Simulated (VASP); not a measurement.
# CdI2 (1T-CdI2, 3 layers, AA stacking) in VASP: single point with PBE+D3(BJ)

Aim: the single point of CdI2 (1T-CdI2, 3 layers, AA stacking) with PBE+D3(BJ).

Everything below comes from runs of VASP 6.6.1. Logs are shortened: lines on timing, memory, paths and dates and some standing lists are left out, and cuts for length are marked.

### Step 1. The cell of the first run

The cell holds a slab with vacuum, 9 atoms: a = 4.244 Å, b = 4.244 Å, c = 30.869 Å, α = 90.00°, β = 90.00°, γ = 120.00°.

### Step 2. Single point, PBE+D3(BJ)

File INCAR:

```
SYSTEM = CdI2
PREC = Accurate
ENCUT = 520
EDIFF = 1E-6
ISMEAR = -1
SIGMA = 0.05
LREAL = .False.
LASPH = .True.
NELM = 100
ALGO = Normal
ISIF = 2
LWAVE = .False.
LCHARG = .True.
LDIPOL = .True.
IDIPOL = 3
DIPOL = 0.5 0.5 0.500
GGA = PE
IVDW = 12
LELF = .True.
LVHAR = .True.
LVACPOTAV = .True.
NBANDS = 49
```

File KPOINTS:

```
regular mesh
0
Gamma
  6 6 1
  0 0 0
```

File POSCAR:

```
CdI2
1.0
    4.2440622670      0.0000000000      0.0000000000
   -2.1220311335      3.6754657385      0.0000000000
    0.0000000000      0.0000000000     30.8687979749
I Cd
6 3
Direct
    0.6666666667      0.3333333333      0.2225564789
    0.3333333333      0.6666666667      0.3348475933
    0.6666666667      0.3333333333      0.4439911332
    0.3333333333      0.6666666667      0.5560157235
    0.6666666667      0.3333333333      0.6651489222
    0.3333333333      0.6666666667      0.7774401749
    0.0000000000      0.0000000000      0.2787987099
    0.0000000000      0.0000000000      0.5000034022
    0.0000000000      0.0000000000      0.7211978619
```

Potentials or basis: VASP PAW PBE potentials, release 64 (I, Cd).

Started as:

```
cat potpaw_PBE.64/I/POTCAR potpaw_PBE.64/Cd/POTCAR > POTCAR
mpirun -np 1 vasp_std > vasp.out
```

OUTCAR:

```text
SYSTEM = CdI2
   PREC = Accurate
   ENCUT = 520
   EDIFF = 1E-6
   ISMEAR = -1
   LREAL = .False.
   LASPH = .True.
   NELM = 100
   ISIF = 2
   GGA = PE
   IVDW = 12
 IVDW          = 12

 ion  position               nearest neighbor table
   1  0.667  0.333  0.223-   7 3.00   7 3.00   7 3.00
   2  0.333  0.667  0.335-   7 3.00   7 3.00   7 3.00
   3  0.667  0.333  0.444-   8 3.00   8 3.00   8 3.00
   4  0.333  0.667  0.556-   8 3.00   8 3.00   8 3.00
   5  0.667  0.333  0.665-   9 3.00   9 3.00   9 3.00
   6  0.333  0.667  0.777-   9 3.00   9 3.00   9 3.00
   7  0.000  0.000  0.279-   2 3.00   2 3.00   2 3.00   1 3.00   1 3.00   1 3.00
   8  0.000  0.000  0.500-   3 3.00   3 3.00   3 3.00   4 3.00   4 3.00   4 3.00
   9  0.000  0.000  0.721-   5 3.00   5 3.00   5 3.00   6 3.00   6 3.00   6 3.00

  LATTYP: Found a hexagonal cell.
 ALAT       =     4.2440622670
 C/A-ratio  =     7.2734083604

  Lattice vectors:

 A1 = (   4.2440622670,   0.0000000000,   0.0000000000)
 A2 = (  -2.1220311335,   3.6754657385,   0.0000000000)
 A3 = (   0.0000000000,   0.0000000000,  30.8687979749)

Analysis of symmetry for initial positions (statically):
=====================================================================
 Subroutine PRICEL returns:
 Original cell was already a primitive cell.

 Routine SETGRP: Setting up the symmetry group for a
 hexagonal supercell.

 Subroutine GETGRP returns: Found 12 space group operations
 (whereof 12 operations were pure point group operations)
 out of a pool of 24 trial point group operations.

The static configuration has the point symmetry D_3d.

Analysis of symmetry for dynamics (positions and initial velocities):
=====================================================================
 Subroutine PRICEL returns:
 Original cell was already a primitive cell.

 Routine SETGRP: Setting up the symmetry group for a
 hexagonal supercell.

 Subroutine GETGRP returns: Found 12 space group operations
 (whereof 12 operations were pure point group operations)
 out of a pool of 24 trial point group operations.

The dynamic configuration has the point symmetry D_3d.

 Subroutine INISYM returns: Found 12 space group operations
 (whereof 12 operations are pure point group operations),
 and found     1 'primitive' translations

----------------------------------------------------------------------------------------

                                     Primitive cell

  volume of cell :     481.5195

  direct lattice vectors                    reciprocal lattice vectors
     4.244062267  0.000000000  0.000000000     0.235623310  0.136037182  0.000000000
    -2.122031134  3.675465738  0.000000000     0.000000000  0.272074363  0.000000000
     0.000000000  0.000000000 30.868797975     0.000000000  0.000000000  0.032395171

  length of vectors
     4.244062267  4.244062267 30.868797975     0.272074363  0.272074363  0.032395171

  position of ions in fractional coordinates (direct lattice)
     0.666666667  0.333333333  0.222556479
     0.333333333  0.666666667  0.334847593
     0.666666667  0.333333333  0.443991133
     0.333333333  0.666666667  0.556015724
     0.666666667  0.333333333  0.665148922
     0.333333333  0.666666667  0.777440175
     0.000000000  0.000000000  0.278798710
     0.000000000  0.000000000  0.500003402
     0.000000000  0.000000000  0.721197862

  ion indices of the primitive-cell ions
   primitive index   ion index
                 1           1
                 2           2
                 3           3
                 4           4
                 5           5
                 6           6
                 7           7
                 8           8
                 9           9

----------------------------------------------------------------------------------------

 KPOINTS: regular mesh

Automatic generation of k-mesh.
 Grid dimensions read from file:
 generate k-points for:    6    6    1

 Generating k-lattice:

  Cartesian coordinates                     Fractional coordinates (reciprocal lattice)
     0.039270552  0.022672864  0.000000000     0.166666667  0.000000000  0.000000000
     0.000000000  0.045345727  0.000000000     0.000000000  0.166666667  0.000000000
     0.000000000  0.000000000  0.032395171     0.000000000  0.000000000  1.000000000

  Length of vectors
     0.045345727  0.045345727  0.032395171

  Shift w.r.t. Gamma in fractional coordinates (k-lattice)
     0.000000000  0.000000000  0.000000000

 Subroutine IBZKPT returns following result:
 ===========================================

 Found      7 irreducible k-points:

 Following reciprocal coordinates:
            Coordinates               Weight
  0.000000  0.000000  0.000000      1.000000
  0.166667  0.000000  0.000000      6.000000
  0.333333  0.000000  0.000000      6.000000
  0.500000  0.000000  0.000000      3.000000
  0.166667  0.166667  0.000000      6.000000
  0.333333  0.166667  0.000000     12.000000
  0.333333  0.333333  0.000000      2.000000
   k-points           NKPTS =      7   k-points in BZ     NKDIM =      7   number of bands    NBANDS=     49
   number of dos      NEDOS =    301   number of ions     NIONS =      9
   total plane-waves  NPLWV = 245760
   dimension x,y,z NGX =    32 NGY =   32 NGZ =  240
   dimension x,y,z NGXF=    64 NGYF=   64 NGZF=  480
   ions per type =               6   3
   NGX,Y,Z   is equivalent  to a cutoff of  12.53, 12.53, 12.93 a.u.
   NGXF,Y,Z  is equivalent  to a cutoff of  25.07, 25.07, 25.85 a.u.
 SYSTEM =  CdI2
   PREC   = accura    normal or accurate (medium, high low for compatibility)
   ISTART =      0    job   : 0-new  1-cont  2-samecut
   ICHARG =      2    charge: 1-file 2-atom 10-const
   ISPIN  =      1    spin polarized calculation?
   LNONCOLLINEAR =      F non collinear calculations
   LSORBIT =      F    spin-orbit coupling
   LASPH  =      T    aspherical Exc in radial PAW
   ENCUT  =  520.0 eV  38.22 Ry    6.18 a.u.   7.89  7.89 57.40*2*pi/ulx,y,z
   NELM   =    100;   NELMIN=  2; NELMDL= -5     # of ELM steps
   EDIFF  = 0.1E-05   stopping-criterion for ELM
   LREAL  =      F    real-space projection
   EDIFFG = 0.1E-04   stopping-criterion for IOM
   NSW    =      0    number of steps for IOM
   IBRION =     -1    ionic relax: 0-MD 1-quasi-New 2-CG
   NFREE  =      0    steps in history (QN), initial steepest desc. (CG)
   ISIF   =      2    stress and relaxation
   ISYM   =      2    0-nonsym 1-usesym 2-fastsym
   POTIM  = 0.5000    time-step for ionic-motion
   TEBEG  =    0.0;   TEEND  =   0.0 temperature during run
   PSTRESS=    0.0 pullay stress
   NELECT =      78.0000    total number of electrons
   NUPDOWN=      -1.0000    fix difference up-down
   EMIN   =  10.00;   EMAX   =-10.00  energy-range for DOS
   EFERMI =   0.00;   METHOD = LEGACY
   ISMEAR =    -1;   SIGMA  =   0.05  broadening in eV -4-tet -1-fermi 0-gaus
   EFERMI_NEDOS =   21; number of points for ismear=-14 and -15
   IALGO  =     38    algorithm
   IMIX   =      4    mixing-type and parameters
     AMIX     =   0.40;   BMIX     =  1.00
     AMIX_MAG =   1.60;   BMIX_MAG =  1.00
  volume/ion in A,a.u.               =      53.50       361.05
  Fermi-wavevector in a.u.,A,eV,Ry     =   0.892418  1.686426 10.835819  0.796410
  Thomas-Fermi vector in A             =   2.014365
   LORBIT       =      0    0 simple, 1 ext, 2 COOP (PROOUT), +10 PAW based schemes
   GGA     = PE    functional components
   LHFCALC =     F    Hartree Fock is set to
   AEXX    =    0.0000 exact exchange contribution
   IVDW    =    12    specifies the selected vdW correction
   LEPSILON=     F    determine dielectric tensor
   LRPA    =     F    only Hartree local field effects (RPA)
 non-spin polarized calculation
  energy-cutoff  :      520.00
  volume of cell :      481.52
 maximum number of plane-waves:     13014
 NGX is ok and might be reduce to    32
   NGX = 15   NGY = 15   NGZ =115

 dipolmoment           0.000000      0.000000      0.000007 electrons x Angstroem

 number of electron      77.9999980 magnetization

 dipolmoment           0.000000      0.000000     -0.000033 electrons x Angstroem

 Free energy of the ion-electron system (eV)
  ---------------------------------------------------
  ext. energy  EPLUGINS =         0.00000000
  ---------------------------------------------------
  free energy    TOTEN  =       -16.49328836 eV

  energy without entropy =      -16.49328836  energy(sigma->0) =      -16.49328836

 E-fermi :   0.3878     XC(G=0):  -5.9989

 val. band max:       -0.7436905708   @ k =   0.1667   0.0000   0.0000
 cond. band min:       1.5997121143   @ k =   0.5000   0.0000   0.0000
 fundamental gap:      2.3434026851
 Fermi energy:         0.3877972358

 k-point     1 :       0.0000    0.0000    0.0000
  band No.  band energies     occupation
      1     -12.8237      2.00000
      2     -12.7421      2.00000
      3     -12.6715      2.00000
      4     -12.3312      2.00000
      5     -12.2308      2.00000
      6     -12.1631      2.00000
[... 41 lines left out ...]
     48       5.4365      0.00000
     49       5.4365      0.00000

 k-point     2 :       0.1667    0.0000    0.0000
  band No.  band energies     occupation
      1     -12.6936      2.00000
      2     -12.6177      2.00000
      3     -12.5510      2.00000
      4     -12.2845      2.00000
      5     -12.1962      2.00000
      6     -12.1398      2.00000
[... 41 lines left out ...]
     48       5.3122      0.00000
     49       5.6663      0.00000

 k-point     3 :       0.3333    0.0000    0.0000
  band No.  band energies     occupation
      1     -12.3985      2.00000
      2     -12.3434      2.00000
      3     -12.2897      2.00000
      4     -12.1844      2.00000
      5     -12.1298      2.00000
      6     -12.1004      2.00000
[... 197 lines left out ...]
     48       5.7094      0.00000
     49       5.7740      0.00000

 k-point     7 :       0.3333    0.3333    0.0000
  band No.  band energies     occupation
      1     -12.1264      2.00000
      2     -12.1257      2.00000
      3     -12.1115      2.00000
      4     -12.1045      2.00000
      5     -12.0712      2.00000
      6     -12.0647      2.00000
[... 41 lines left out ...]
     48       5.9114      0.00000
     49       6.4070      0.00000

------------------------ aborting loop because EDIFF is reached ----------------------------------------

 Edisp (eV)   -2.74484

 E8    (eV) :    -1.2518

  FORCE on cell =-STRESS in cart. coord.  units (eV):
  Direction    XX          YY          ZZ          XY          YZ          ZX
  --------------------------------------------------------------------------------------
  -------------------------------------------------------------------------------------
  Total       0.23123     0.23123     0.21491    -0.00000     0.00000     0.00000
  in kB       0.76937     0.76937     0.71507    -0.00000     0.00000     0.00000
  external pressure =        0.75 kB  Pullay stress =        0.00 kB

 VOLUME and BASIS-vectors are now :
 -----------------------------------------------------------------------------
  energy-cutoff  :      520.00
  volume of cell :      481.52
      direct lattice vectors                 reciprocal lattice vectors
     4.244062267  0.000000000  0.000000000     0.235623310  0.136037182  0.000000000
    -2.122031134  3.675465738  0.000000000     0.000000000  0.272074363  0.000000000
     0.000000000  0.000000000 30.868797975     0.000000000  0.000000000  0.032395171

 POSITION                                       TOTAL-FORCE (eV/Angst)
 -----------------------------------------------------------------------------------
      2.12203      1.22516      6.87005         0.000000     -0.000000     -0.021415
     -0.00000      2.45031     10.33634         0.000000      0.000000      0.020247
      2.12203      1.22516     13.70547        -0.000000      0.000000     -0.020883
     -0.00000      2.45031     17.16354         0.000000     -0.000000      0.020883
      2.12203      1.22516     20.53235        -0.000000     -0.000000     -0.020247
     -0.00000      2.45031     23.99864         0.000000      0.000000      0.021415
      0.00000      0.00000      8.60618        -0.000000      0.000000     -0.001086
      0.00000      0.00000     15.43450        -0.000000      0.000000      0.000000
      0.00000      0.00000     22.26251        -0.000000      0.000000      0.001086
 -----------------------------------------------------------------------------------
    total drift:                               -0.000000      0.000000     -0.002150

  FREE ENERGIE OF THE ION-ELECTRON SYSTEM (eV)
  ---------------------------------------------------
  free  energy   TOTEN  =       -19.2381251148 eV

  energy  without entropy=      -19.2381251146  energy(sigma->0) =      -19.23812511

 vacuum level on the upper side and lower side of the slab         5.513         5.513
```

It took 5 min on 1 thread of AMD EPYC 7R43 (Zen 3), shared host; peak memory 0.52 GiB.

What came out:

```
Free energy                : -19.2381 eV
Largest force              : 0.021 eV/Å
Band gap on the k mesh     : 2.34 eV, indirect (least direct gap 2.50 eV)
Dispersion energy per atom : -0.305 eV
```

Forces in eV/Å, atoms in the order of the input:
```
I    0.000  0.000 -0.021
I    0.000  0.000  0.020
I    0.000  0.000 -0.021
I    0.000  0.000  0.021
I    0.000  0.000 -0.020
I    0.000  0.000  0.021
Cd   0.000  0.000 -0.001
Cd   0.000  0.000  0.000
Cd   0.000  0.000  0.001
```

Caveat: spin-orbit coupling is left out, which moves the levels of the heavy elements.
